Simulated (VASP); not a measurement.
Level of theory: PBE GGA, VASP's PBE PAW potentials (set 64) (plane waves; VASP 6.6.1).

The input files of a VASP run:

File KPOINTS:
```
K-points
0
G
10 7 1
0 0 0
```

File POSCAR:
```
Ir(110) slab
2.7377970
  0.9999999871   0.0000000000   0.0000000000
  0.0000000000   1.4142135648   0.0000000000
  0.0000000000   0.0000000000  11.5242716597
Ir
12
Cart
  0.0000000000   0.0000000000   3.0558098549
  0.4999999935   0.7071067824   3.4831718414
  0.0000000000   0.0000000000   4.0189078249
  0.4999999935   0.7071067824   4.5105370155
  0.0000000000   0.0000000000   5.0063802034
  0.4999999935   0.7071067824   5.5086395101
  0.0000000000   0.0000000000   6.0156321497
  0.4999999935   0.7071067824   6.5178914563
  0.0000000000   0.0000000000   7.0137346443
  0.4999999935   0.7071067824   7.5053638348
  0.0000000000   0.0000000000   8.0410998184
  0.4999999935   0.7071067824   8.4684618048
```

### INCAR
```
SYSTEM = Ir(110) slab
PREC = Normal
ENCUT = 400
EDIFF = 1E-6
NELM = 100
ALGO = Normal
LREAL = .FALSE.
LASPH = .TRUE.
ISMEAR = 1
SIGMA = 0.1
GGA = PE
LMAXMIX = 6
LWAVE = .FALSE.
LCHARG = .FALSE.
NELMIN = 4
LDIPOL = .TRUE.
IDIPOL = 3
DIPOL = 0.5 0.5 0.5
LVHAR = .TRUE.
LORBIT = 11
```

POTCAR, in this order: Ir (PBE.64 set). Program: vasp_std. Read from the step before: WAVECAR.

Output

**OUTCAR**
```
 ion  position               nearest neighbor table
   1  0.000  0.000  0.265-   3 2.64   2 2.64   2 2.64   2 2.64   2 2.64
   2  0.500  0.500  0.302-   1 2.64   1 2.64   1 2.64   1 2.64   3 2.79   3 2.79   3 2.79   3 2.79
                             4 2.81
   3  0.000  0.000  0.349-   1 2.64   5 2.70   4 2.73   4 2.73   4 2.73   4 2.73   2 2.79   2 2.79
                             2 2.79   2 2.79
   4  0.500  0.500  0.391-   3 2.73   3 2.73   3 2.73   3 2.73   5 2.73   5 2.73   5 2.73   5 2.73
                             6 2.73   2 2.81
   5  0.000  0.000  0.434-   3 2.70   4 2.73   4 2.73   4 2.73   4 2.73   6 2.74   6 2.74   6 2.74
                             6 2.74   7 2.76
   6  0.500  0.500  0.478-   4 2.73   5 2.74   5 2.74   5 2.74   5 2.74   7 2.75   7 2.75   7 2.75
                             7 2.75   8 2.76
   7  0.000  0.000  0.522-   9 2.73   8 2.74   8 2.74   8 2.74   8 2.74   6 2.75   6 2.75   6 2.75
                             6 2.75   5 2.76
   8  0.500  0.500  0.566-  10 2.70   9 2.73   9 2.73   9 2.73   9 2.73   7 2.74   7 2.74   7 2.74
                             7 2.74   6 2.76
   9  0.000  0.000  0.609-  10 2.73  10 2.73  10 2.73  10 2.73   8 2.73   8 2.73   8 2.73   8 2.73
                             7 2.73  11 2.81
  10  0.500  0.500  0.651-  12 2.64   8 2.70   9 2.73   9 2.73   9 2.73   9 2.73  11 2.79  11 2.79
                            11 2.79  11 2.79
  11  0.000  0.000  0.698-  12 2.64  12 2.64  12 2.64  12 2.64  10 2.79  10 2.79  10 2.79  10 2.79
                             9 2.81
  12  0.500  0.500  0.735-  10 2.64  11 2.64  11 2.64  11 2.64  11 2.64
  LATTYP: Found a simple orthorhombic cell.
 ALAT       =     2.7377969646
 B/A-ratio  =     1.4142135831
 C/A-ratio  =    11.5242718087
 Subroutine PRICEL returns:
 Original cell was already a primitive cell.
 Subroutine GETGRP returns: Found  8 space group operations
The static configuration has the point symmetry C_2v.
 The point group associated with its full space group is D_2h.
The dynamic configuration has the point symmetry C_2v.
 Subroutine INISYM returns: Found  8 space group operations
 Subroutine IBZKPT returns following result:
 Found     24 irreducible k-points:

 Following reciprocal coordinates:
            Coordinates               Weight
  0.000000  0.000000  0.000000      1.000000
...
```

OSZICAR:
```
       N       E                     dE             d eps       ncg     rms          rms(c)
DAV:   1    -0.102420106741E+03   -0.10242E+03   -0.71873E-02  5944   0.226E+00    0.181E+00
DAV:   2    -0.105330395739E+03   -0.29103E+01   -0.68173E+00  5936   0.221E+01    0.161E+01
DAV:   3    -0.102373565550E+03    0.29568E+01   -0.65070E+00  5968   0.201E+01    0.128E+00
DAV:   4    -0.102383218055E+03   -0.96525E-02   -0.34874E-01  5088   0.304E+00    0.297E-01
DAV:   5    -0.102385218107E+03   -0.20001E-02   -0.23708E-02  3824   0.902E-01    0.207E-01
DAV:   6    -0.102385492325E+03   -0.27422E-03   -0.15085E-03  5040   0.159E-01    0.252E-01
DAV:   7    -0.102385454548E+03    0.37777E-04   -0.14331E-04  3920   0.809E-02    0.224E-01
DAV:   8    -0.102385283970E+03    0.17058E-03   -0.55943E-04  5224   0.176E-01    0.650E-02
DAV:   9    -0.102385283546E+03    0.42334E-06   -0.28227E-04  5112   0.119E-01    0.403E-02
DAV:  10    -0.102385270336E+03    0.13210E-04   -0.90491E-05  5216   0.752E-02    0.265E-02
DAV:  11    -0.102385272591E+03   -0.22548E-05   -0.85389E-06  3984   0.185E-02    0.269E-02
DAV:  12    -0.102385273415E+03   -0.82329E-06   -0.16735E-05  4544   0.252E-02    0.122E-02
DAV:  13    -0.102385273647E+03   -0.23277E-06   -0.26746E-06  2288   0.147E-02
   1 F= -.10238527E+03 E0= -.10238448E+03  d E =-.239591E-02
```

OUTCAR:
```
------------------------ aborting loop because EDIFF is reached ----------------------------------------
  FORCE on cell =-STRESS in cart. coord.  units (eV):
  Direction    XX          YY          ZZ          XY          YZ          ZX
  --------------------------------------------------------------------------------------
  Total       -7.2912993     -1.4264036     -0.6441101      0.0000000      0.0000000      0.0000000
  in kB      -34.9287703     -6.8331476     -3.0855918      0.0000000      0.0000000      0.0000000
  external PRESSURE =     -14.9491699 kB  Pullay stress =       0.0000000 kB
  volume of cell :      334.45
      direct lattice vectors                 reciprocal lattice vectors
     2.737796965  0.000000000  0.000000000     0.365257180  0.000000000  0.000000000
     0.000000000  3.871829655  0.000000000     0.000000000  0.258275825  0.000000000
     0.000000000  0.000000000 31.551116377     0.000000000  0.000000000  0.031694600
 POSITION                                       TOTAL-FORCE (eV/Angst)
 -----------------------------------------------------------------------------------
      0.00000      0.00000      8.36619         0.000000      0.000000      0.015730
      1.36890      1.93591      9.53622         0.000000      0.000000      0.022393
      0.00000      0.00000     11.00295         0.000000      0.000000      0.004872
      1.36890      1.93591     12.34893         0.000000      0.000000      0.003651
      0.00000      0.00000     13.70645         0.000000      0.000000      0.003657
      1.36890      1.93591     15.08154         0.000000      0.000000     -0.001571
      0.00000      0.00000     16.46958         0.000000      0.000000      0.001571
      1.36890      1.93591     17.84466         0.000000      0.000000     -0.003657
      0.00000      0.00000     19.20218         0.000000      0.000000     -0.003651
      1.36890      1.93591     20.54816         0.000000      0.000000     -0.004872
      0.00000      0.00000     22.01490         0.000000      0.000000     -0.022393
      1.36890      1.93591     23.18493         0.000000      0.000000     -0.015730
 -----------------------------------------------------------------------------------
    total drift:                                0.000000     -0.000000      0.000000
  FREE ENERGIE OF THE ION-ELECTRON SYSTEM (eV)
  ---------------------------------------------------
  free  energy   TOTEN  =      -102.3852736473 eV

  energy  without entropy=     -102.3828777395  energy(sigma->0) =     -102.38447501

 total charge

# of ion       s       p       d       tot
------------------------------------------
    1        0.661   0.488   6.957   8.106
    2        0.669   0.677   6.904   8.250
    3        0.660   0.694   6.961   8.316
    4        0.659   0.703   6.944   8.306
    5        0.662   0.712   6.937   8.311
    6        0.656   0.699   6.939   8.294
    7        0.656   0.699   6.939   8.294
    8        0.662   0.712   6.937   8.311
    9        0.659   0.703   6.944   8.306
   10        0.660   0.694   6.961   8.316
   11        0.669   0.677   6.904   8.250
   12        0.661   0.488   6.957   8.106
--------------------------------------------------
tot          7.935   7.944  83.285  99.165
```
(Selected blocks of OUTCAR.)

The cell is a thin slab with vacuum, built from Ir (fcc): (110) face.
